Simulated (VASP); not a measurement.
All values below come from PBEsol GGA, VASP's PBE PAW potentials (set 64) (plane waves; VASP 6.6.1).

Gaps are without spin-orbit coupling.

| Item | Result |
|---|---|
| volume per atom | 21.86 Å^3/atom |
| band gap (over mesh and band path) | 5.03 eV |
| smallest direct gap (over mesh and band path) | 5.03 eV |

Q: Which relaxed crystal gives these values?
A. Cs2O2, Immm (71)
B. CdS, Fm-3m (225)
C. Cd2SeS, P3m1 (156)
D. NaCl, Fm-3m (225)

A: D, NaCl, Fm-3m (225)
